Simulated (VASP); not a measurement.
# Silicene and its bilayer

What are the lattice, gap and band positions of silicene, and what does a second sheet change?

Main program and level: VASP 6.6.1; PBE with D3(BJ); plane waves and PAW (Si).

### 1. The structure

The cell holds 2 atoms: 2 Si. Its edges and angles: a = 3.870 Å, b = 3.870 Å, c = 22.000 Å, α = 90.0°, β = 90.0°, γ = 120.0°. Vacuum lies along c.

### 2. Relaxing the monolayer

The sheet's cell relaxes in its plane with the atoms, while the vacuum is kept.

File INCAR:

```
SYSTEM = Si
PREC = Normal
ENCUT = 350
EDIFF = 1E-06
NELM = 120
ISMEAR = 0
SIGMA = 0.03
LREAL = .FALSE.
ALGO = Normal
GGA = PE
IVDW = 12
NBANDS = 10
LORBIT = 11
LWAVE = .FALSE.
LCHARG = .FALSE.
KPAR = 4
IBRION = 2
NSW = 50
ISIF = 3
EDIFFG = -0.015
POTIM = 0.4
IDIPOL = 3
LDIPOL = .TRUE.
DIPOL = 0.5 0.5 0.5
LATTICE_CONSTRAINTS = .TRUE. .TRUE. .FALSE.
```

File POSCAR:

```
Si
1.0
    3.8700000000      0.0000000000      0.0000000000
   -1.9350000000      3.3515183126      0.0000000000
    0.0000000000      0.0000000000     22.0000000000
Si
2
Direct
    0.3333333333      0.6666666667      0.4897727273
    0.6666666667      0.3333333333      0.5102272727
```

File KPOINTS:

```
Automatic mesh
0
Gamma
9 9 1
0 0 0
```

Potentials, in the order of the species: Si (PBE family, release 64).

On the command line:

```bash
mpirun -np 4 vasp_std
```

Log:

```text
[banner, memory and clock lines left out]
running    4 mpi-ranks, on    1 nodes
 distrk:  each k-point on    1 cores,    4 groups
 distr:  one band on    1 cores,    1 groups

 POSCAR found type information on POSCAR Si
 POSCAR found :  1 types and       2 ions
 LDA part: xc-table for (Slater+PW92), standard interpolation
 POSCAR, INCAR and KPOINTS ok, starting setup
 FFT: planning ... GRIDC
 FFT: planning ... GRID_SOFT
 FFT: planning ... GRID
 WAVECAR not read
 entering main loop
       N       E                     dE             d eps       ncg     rms          rms(c)
DAV:   1     0.303775455122E+02    0.30378E+02   -0.19552E+03   240   0.370E+02
DAV:   2    -0.744247589754E+01   -0.37820E+02   -0.35127E+02   348   0.757E+01
DAV:   3    -0.984206999317E+01   -0.23996E+01   -0.23959E+01   340   0.220E+01
DAV:   4    -0.986642011994E+01   -0.24350E-01   -0.24345E-01   350   0.298E+00
DAV:   5    -0.986671794893E+01   -0.29783E-03   -0.29782E-03   356   0.341E-01    0.466E+00
DAV:   6    -0.966802626319E+01    0.19869E+00   -0.13966E-01   304   0.161E+00    0.277E+00
DAV:   7    -0.956267113579E+01    0.10536E+00   -0.31682E-01   334   0.247E+00    0.249E-01
DAV:   8    -0.956123324673E+01    0.14379E-02   -0.18789E-02   354   0.747E-01    0.143E-01
DAV:   9    -0.956103238224E+01    0.20086E-03   -0.55599E-04   368   0.118E-01    0.117E-01
DAV:  10    -0.956033569485E+01    0.69669E-03   -0.52156E-04   322   0.879E-02    0.570E-02
DAV:  11    -0.955994206484E+01    0.39363E-03   -0.51399E-04   396   0.867E-02    0.451E-02
DAV:  12    -0.956101565558E+01   -0.10736E-02   -0.33679E-04   268   0.744E-02    0.106E-01
DAV:  13    -0.956097438460E+01    0.41271E-04   -0.61167E-05   302   0.318E-02    0.491E-02
DAV:  14    -0.956135610727E+01   -0.38172E-03   -0.28035E-05   312   0.232E-02    0.186E-02
DAV:  15    -0.956146141525E+01   -0.10531E-03   -0.54062E-06   348   0.102E-02    0.245E-02
DAV:  16    -0.956156762413E+01   -0.10621E-03   -0.10046E-05   308   0.111E-02    0.798E-03
DAV:  17    -0.956156868816E+01   -0.10640E-05   -0.31844E-07   364   0.282E-03    0.337E-03
DAV:  18    -0.956158829982E+01   -0.19612E-04   -0.96223E-07   294   0.313E-03    0.129E-03
DAV:  19    -0.956159087011E+01   -0.25703E-05   -0.60819E-08   398   0.905E-04    0.143E-03
DAV:  20    -0.956159310508E+01   -0.22350E-05   -0.71061E-08   306   0.817E-04    0.220E-04
DAV:  21    -0.956159321334E+01   -0.10826E-06   -0.87513E-10   348   0.128E-04
   1 F= -.99385445E+01 E0= -.99381266E+01  d E =-.993854E+01
 curvature:   0.00 expect dE= 0.000E+00 dE for cont linesearch  0.000E+00
 trial: gam= 0.00000 g(F)=  0.987E-06 g(S)=  0.735E-02 ort = 0.000E+00 (trialstep = 0.100E+01)
 search vector abs. value=  0.735E-02
 bond charge predicted
       N       E                     dE             d eps       ncg     rms          rms(c)
DAV:   1    -0.955802812667E+01    0.35650E-02   -0.96264E-02   270   0.146E+00    0.257E-01
DAV:   2    -0.955701239478E+01    0.10157E-02   -0.29073E-03   294   0.300E-01    0.169E-01
DAV:   3    -0.955626054824E+01    0.75185E-03   -0.16535E-03   314   0.175E-01    0.519E-02
DAV:   4    -0.955626131721E+01   -0.76898E-06   -0.92593E-05   376   0.504E-02    0.276E-02
DAV:   5    -0.955625417841E+01    0.71388E-05   -0.81030E-06   356   0.143E-02    0.134E-02
DAV:   6    -0.955625352389E+01    0.65452E-06   -0.37111E-06   374   0.847E-03
   2 F= -.99396973E+01 E0= -.99392794E+01  d E =-.115279E-02
[...]
3 F= -.99407630E+01 E0= -.99403451E+01  d E =-.221851E-02
[...]
4 F= -.99408315E+01 E0= -.99404136E+01  d E =-.684879E-04
[...]
5 F= -.99409888E+01 E0= -.99405708E+01  d E =-.225731E-03
 curvature:  -2.59 expect dE=-0.678E-04 dE for cont linesearch -0.677E-04
 ZBRENT: increasing intervall
 opt :   9.1886  next Energy=    -9.941100 (dE=-0.337E-03)
 bond charge predicted
       N       E                     dE             d eps       ncg     rms          rms(c)
DAV:   1    -0.955960166441E+01    0.31308E-03   -0.13861E-02   248   0.618E-01    0.311E-02
DAV:   2    -0.955962277263E+01   -0.21108E-04   -0.46839E-04   366   0.129E-01    0.159E-02
DAV:   3    -0.955961690352E+01    0.58691E-05   -0.87309E-06   346   0.162E-02    0.100E-02
DAV:   4    -0.955961301493E+01    0.38886E-05   -0.39934E-06   356   0.971E-03    0.222E-03
DAV:   5    -0.955961303359E+01   -0.18662E-07   -0.31020E-07   362   0.283E-03
   6 F= -.99410904E+01 E0= -.99406725E+01  d E =-.327355E-03
 curvature:  -4.28 expect dE=-0.742E-05 dE for cont linesearch -0.222E-05
 trial: gam= 0.00000 g(F)=  0.707E-06 g(S)=  0.103E-05 ort =-0.636E-05 (trialstep = 0.257E+01)
 search vector abs. value=  0.174E-05
 reached required accuracy - stopping structural energy minimisation
```

Elapsed: 21 s, on 4 MPI ranks of Intel Xeon Platinum 8488C (Sapphire Rapids), shared host; peak memory 0.78 GiB; 78 s of CPU time.

Lines that name or quote the potential files are left out of all logs, and their timing lines are given in words.

OUTCAR, selected parts (step 2):

```text
ion  position               nearest neighbor table
   1  0.333  0.667  0.490-   2 2.28   2 2.28   2 2.28
   2  0.667  0.333  0.510-   1 2.28   1 2.28   1 2.28

  LATTYP: Found a hexagonal cell.
 ALAT       =     3.8700000000
 C/A-ratio  =     5.6847545220

 Subroutine GETGRP returns: Found 12 space group operations
 (whereof 12 operations were pure point group operations)

The static configuration has the point symmetry D_3d.

 Found     12 irreducible k-points:

   k-points           NKPTS =     12   k-points in BZ     NKDIM =     12   number of bands    NBANDS=     10

   dimension x,y,z NGX =    18 NGY =   18 NGZ =  108
   dimension x,y,z NGXF=    36 NGYF=   36 NGZF=  216

   ENCUT  =  350.0 eV  25.72 Ry    5.07 a.u.   5.90  5.90 33.56*2*pi/ulx,y,z

   NELECT =       8.0000    total number of electrons

 k-points in reciprocal lattice and weights: Automatic mesh
   0.00000000  0.00000000  0.00000000       0.012
   0.11111111  0.00000000  0.00000000       0.074
   0.22222222  0.00000000  0.00000000       0.074
   0.33333333  0.00000000  0.00000000       0.074
   0.44444444  0.00000000  0.00000000       0.074
   0.11111111  0.11111111  0.00000000       0.074
   0.22222222  0.11111111  0.00000000       0.148
   0.33333333  0.11111111  0.00000000       0.148
   0.44444444  0.11111111  0.00000000       0.074
   0.22222222  0.22222222  0.00000000       0.074
   0.33333333  0.22222222  0.00000000       0.148
   0.33333333  0.33333333  0.00000000       0.025

 Edisp (eV)   -0.38107

 dipolmoment           0.000000      0.000000      0.000000 electrons x Angstroem

 average (electrostatic) potential at core
       1 -92.5021       2 -92.5021

 E-fermi :  -3.0818

 k-point     1 :       0.0000    0.0000    0.0000
  band No.  band energies     occupation
      1     -14.1874      2.00000
      2      -6.2858      2.00000
      3      -4.2706      2.00000
      4      -4.2706      2.00000
      5      -1.0242      0.00000
      6      -0.5586      0.00000
      7      -0.0371      0.00000
      8      -0.0371      0.00000
      9       1.2183      0.00000
    ...

 k-point     2 :       0.1111    0.0000    0.0000
  band No.  band energies     occupation
      1     -14.0419      2.00000
      2      -6.1975      2.00000
      3      -5.2260      2.00000
      4      -4.5174      2.00000
      5      -0.6559      0.00000
      6      -0.4599      0.00000
      7       0.3448      0.00000
      8       0.4885      0.00000
      9       1.3817      0.00000
    ...

 k-point     3 :       0.2222    0.0000    0.0000
  band No.  band energies     occupation
      1     -13.6114      2.00000
      2      -7.0974      2.00000
      3      -5.6248      2.00000
      4      -5.0007      2.00000
      5      -1.1869      0.00000
      6      -0.3620      0.00000
      7       1.3944      0.00000
      8       1.7831      0.00000
      9       1.8760      0.00000
    ...

 Edisp (eV)   -0.38148

  Total      -0.00516    -0.00516    -0.00975    -0.00000     0.00000    -0.00000
  in kB      -0.02933    -0.02933    -0.05541    -0.00000     0.00000    -0.00000
  external pressure =       -0.04 kB  Pullay stress =        0.00 kB

  energy-cutoff  :      350.00
  volume of cell :      281.99
      direct lattice vectors                 reciprocal lattice vectors
     3.847152745  0.000000000  0.000000000     0.259932492  0.150072094  0.000000000
    -1.923576372  3.331732009  0.000000000    -0.000000000  0.300144188  0.000000000
     0.000000000  0.000000000 22.000000000     0.000000000  0.000000000  0.045454545

 POSITION                                       TOTAL-FORCE (eV/Angst)
 -----------------------------------------------------------------------------------
     -0.00000      2.22115     10.76388         0.000000      0.000000      0.003027
      1.92358      1.11058     11.23612        -0.000000     -0.000000     -0.003027
 -----------------------------------------------------------------------------------
    total drift:                                0.000000     -0.000000      0.000000

  FREE ENERGIE OF THE ION-ELECTRON SYSTEM (eV)
  ---------------------------------------------------
  free  energy   TOTEN  =        -9.9410903792 eV

  energy  without entropy=       -9.9402545428  energy(sigma->0) =       -9.94067246

 reached required accuracy - stopping structural energy minimisation

 vacuum level on the upper side and lower side of the slab         1.502         1.502

 total charge
# of ion       s       p       d       tot
------------------------------------------
    1        0.779   0.907   0.000   1.686
    2        0.779   0.907   0.000   1.686
--------------------------------------------------
tot          1.557   1.814   0.000   3.372

[... 3 further parts left out ...]
```

CONTCAR:

```
Si
   1.00000000000000
     3.8471527448064933    0.0000000000000000    0.0000000000000000
    -1.9235763724032466    3.3317320091964882    0.0000000000000000
     0.0000000000000000    0.0000000000000000   22.0000000000000000
  Si
     2
Direct
     0.3333333332999970    0.6666666667000030    0.4892674048258815
     0.6666666667000030    0.3333333332999970    0.5107325951741186
```

Dispersion corrections of this kind ignore metallic screening and tend to overbind metals. The run keeps the 12 symmetry operations of its start, so it cannot find a distortion of lower symmetry.

Relaxation path:

| step | energy less that of the first step (eV) | largest force (eV/Å) | pressure (GPa) | volume (Å³) |
| --- | --- | --- | --- | --- |
| 1 | 0.0000 | 0.0036 | -0.17 | 285.35 |
| 2 | -0.0012 | 0.0582 | 0.12 | 280.56 |
| 3 | -0.0022 | 0.0316 | 0.00 | 282.50 |
| 4 | -0.0023 | 0.0285 | 0.00 | 282.45 |
| 5 | -0.0024 | 0.0184 | 0.00 | 282.30 |
| 6 | -0.0025 | 0.0030 | 0.00 | 281.99 |

| cell as run | before | after | change |
| --- | --- | --- | --- |
| a (Å) | 3.870 | 3.847 | -0.6 % |
| b (Å) | 3.870 | 3.847 | -0.6 % |

The atoms that moved most (Å, along periodic axes as changes of fractional coordinates times the final cell, across vacuum about the mean position):

| atom | dx | dy | dz | length |
| --- | --- | --- | --- | --- |
| Si1 | 0.000 | 0.000 | -0.011 | 0.011 |
| Si2 | 0.000 | 0.000 | 0.011 | 0.011 |

The relaxed structure:

```cif
data_structure
_symmetry_space_group_name_H-M 'P 1'
_symmetry_Int_Tables_number 1
_cell_length_a 3.8472
_cell_length_b 3.8472
_cell_length_c 22.0000
_cell_angle_alpha 90.000
_cell_angle_beta 90.000
_cell_angle_gamma 120.000
_cell_volume 281.99
loop_
_atom_site_label
_atom_site_type_symbol
_atom_site_fract_x
_atom_site_fract_y
_atom_site_fract_z
_atom_site_occupancy
Si1 Si 0.33333 0.66667 0.48927 1
Si2 Si 0.66667 0.33333 0.51073 1
```

Numbers from this step:

| Quantity | Value |
| --- | --- |
| electronic cycles | 46 |
| electrons | 8 |
| free energy (TOTEN) | -9.941 eV |
| energy at zero smearing | -9.941 eV |
| Fermi energy | -3.082 eV |
| metallic | yes |
| dipole moment | 0, 0, 0 e·Å |

The run ended after 6 ionic steps, 0.003 eV below its first step, once forces and stress met EDIFFG = -0.015.

### 3. A second relaxation

The plane waves were chosen for the start cell, so the relaxation is repeated from its end.

Edit INCAR of step 2 so:

```diff
@@ -17,3 +17,3 @@
 IBRION = 2
-NSW = 50
+NSW = 30
 ISIF = 3
```

File POSCAR:

```
Si
1.0
    3.8471527448      0.0000000000      0.0000000000
   -1.9235763724      3.3317320092      0.0000000000
    0.0000000000      0.0000000000     22.0000000000
Si
2
Direct
    0.3333333333      0.6666666667      0.4892674048
    0.6666666667      0.3333333333      0.5107325952
```

KPOINTS is that of step 2.

On the command line:

```bash
mpirun -np 4 vasp_std
```

Log:

```text
[... set-up lines as in an earlier step ...]
 entering main loop
       N       E                     dE             d eps       ncg     rms          rms(c)
DAV:   1     0.322899355478E+02    0.32290E+02   -0.18617E+03   240   0.360E+02
DAV:   2    -0.737482663123E+01   -0.39665E+02   -0.37597E+02   354   0.763E+01
DAV:   3    -0.984511412719E+01   -0.24703E+01   -0.24664E+01   342   0.226E+01
DAV:   4    -0.988630121977E+01   -0.41187E-01   -0.41173E-01   378   0.369E+00
DAV:   5    -0.988646150392E+01   -0.16028E-03   -0.16028E-03   336   0.262E-01    0.473E+00
DAV:   6    -0.967296000198E+01    0.21350E+00   -0.15328E-01   306   0.168E+00    0.281E+00
DAV:   7    -0.956064632056E+01    0.11231E+00   -0.34025E-01   330   0.256E+00    0.263E-01
DAV:   8    -0.955913012550E+01    0.15162E-02   -0.21595E-02   346   0.793E-01    0.147E-01
DAV:   9    -0.955893514884E+01    0.19498E-03   -0.63151E-04   360   0.126E-01    0.125E-01
DAV:  10    -0.955827516992E+01    0.65998E-03   -0.49006E-04   318   0.848E-02    0.575E-02
DAV:  11    -0.955773203217E+01    0.54314E-03   -0.72518E-04   358   0.100E-01    0.535E-02
DAV:  12    -0.955882799664E+01   -0.10960E-02   -0.24973E-04   272   0.725E-02    0.121E-01
DAV:  13    -0.955883165695E+01   -0.36603E-05   -0.12424E-04   276   0.403E-02    0.612E-02
DAV:  14    -0.955916415303E+01   -0.33250E-03   -0.50928E-05   310   0.290E-02    0.153E-02
DAV:  15    -0.955932874222E+01   -0.16459E-03   -0.13231E-05   300   0.142E-02    0.260E-02
DAV:  16    -0.955943358981E+01   -0.10485E-03   -0.99188E-06   290   0.113E-02    0.901E-03
DAV:  17    -0.955943813057E+01   -0.45408E-05   -0.51393E-07   370   0.352E-03    0.167E-03
DAV:  18    -0.955945837065E+01   -0.20240E-04   -0.10461E-06   268   0.305E-03    0.847E-04
DAV:  19    -0.955946067015E+01   -0.22995E-05   -0.39115E-08   372   0.667E-04    0.128E-03
DAV:  20    -0.955946257078E+01   -0.19006E-05   -0.65834E-08   280   0.853E-04    0.234E-04
DAV:  21    -0.955946263073E+01   -0.59950E-07   -0.13980E-09   378   0.183E-04
   1 F= -.99409400E+01 E0= -.99405221E+01  d E =-.994094E+01
 curvature:   0.00 expect dE= 0.000E+00 dE for cont linesearch  0.000E+00
 trial: gam= 0.00000 g(F)=  0.746E-06 g(S)=  0.143E-05 ort = 0.000E+00 (trialstep = 0.100E+01)
 search vector abs. value=  0.218E-05
 reached required accuracy - stopping structural energy minimisation
```

Wall time 9 s (4 MPI ranks); peak memory 0.75 GiB; 33 s of CPU time.

From OUTCAR (step 3):

```text
  LATTYP: Found a hexagonal cell.
 ALAT       =     3.8471527448
 C/A-ratio  =     5.7185148237

The static configuration has the point symmetry D_3d.

 Found     12 irreducible k-points:

   ENCUT  =  350.0 eV  25.72 Ry    5.07 a.u.   5.87  5.87 33.56*2*pi/ulx,y,z

   NELECT =       8.0000    total number of electrons

 E-fermi :  -3.0784

 k-point     1 :       0.0000    0.0000    0.0000
  band No.  band energies     occupation
      1     -14.1838      2.00000
      2      -6.2825      2.00000
      3      -4.2669      2.00000
      4      -4.2669      2.00000
      5      -1.0206      0.00000
      6      -0.5532      0.00000
      7      -0.0333      0.00000
      8      -0.0333      0.00000
      9       1.2625      0.00000
    ...

 k-point     2 :       0.1111   -0.0000    0.0000
  band No.  band energies     occupation
      1     -14.0382      2.00000
      2      -6.1942      2.00000
      3      -5.2224      2.00000
      4      -4.5137      2.00000
      5      -0.6521      0.00000
      6      -0.4548      0.00000
      7       0.3486      0.00000
      8       0.4924      0.00000
      9       1.4256      0.00000
    ...

 Edisp (eV)   -0.38148

  Total      -0.00609    -0.00609    -0.01589     0.00000     0.00000     0.00000
  in kB      -0.03461    -0.03461    -0.09031     0.00000     0.00000     0.00000
  external pressure =       -0.05 kB  Pullay stress =        0.00 kB

  energy-cutoff  :      350.00
  volume of cell :      281.99
      direct lattice vectors                 reciprocal lattice vectors
     3.847152745  0.000000000  0.000000000     0.259932492  0.150072094  0.000000000
    -1.923576372  3.331732009  0.000000000     0.000000000  0.300144188  0.000000000
     0.000000000  0.000000000 22.000000000     0.000000000  0.000000000  0.045454545

 POSITION                                       TOTAL-FORCE (eV/Angst)
 -----------------------------------------------------------------------------------
     -0.00000      2.22115     10.76388        -0.000000     -0.000000      0.003108
      1.92358      1.11058     11.23612         0.000000      0.000000     -0.003108
 -----------------------------------------------------------------------------------
    total drift:                                0.000000     -0.000000      0.000000

  FREE ENERGIE OF THE ION-ELECTRON SYSTEM (eV)
  ---------------------------------------------------
  free  energy   TOTEN  =        -9.9409399763 eV

  energy  without entropy=       -9.9401041399  energy(sigma->0) =       -9.94052206

 vacuum level on the upper side and lower side of the slab         1.489         1.489

[... 6 parts as in an earlier step ...]

[... 7 further parts left out ...]
```

Little changed from the start: no atom moved by 0.005 Å and no cell edge by 0.1 %.

Numbers from this step:

* electronic cycles: 21
* Fermi energy: -3.078 eV

The start already met the threshold, so nothing moved.

(Part 1 of 4 ends here.)

[Lines on the potential files, build, host, timing and source positions are cut from VASP's logs without a mark.]

[Logs are printed without paths, hosts, clocks, repeated set-up lines and the standing remarks that a program may print on its own settings, such as how far it seeks lower states.]

[Hosts, paths, dates, database ids (printed as entryN), source tags and the programs' standing remarks are cut or masked in the printed files.]

[Runs that stopped without an error message from VASP are left out.]

[In band tables of VASP the shares of atoms and orbitals are scaled to a sum of 1 inside the atoms' spheres.]
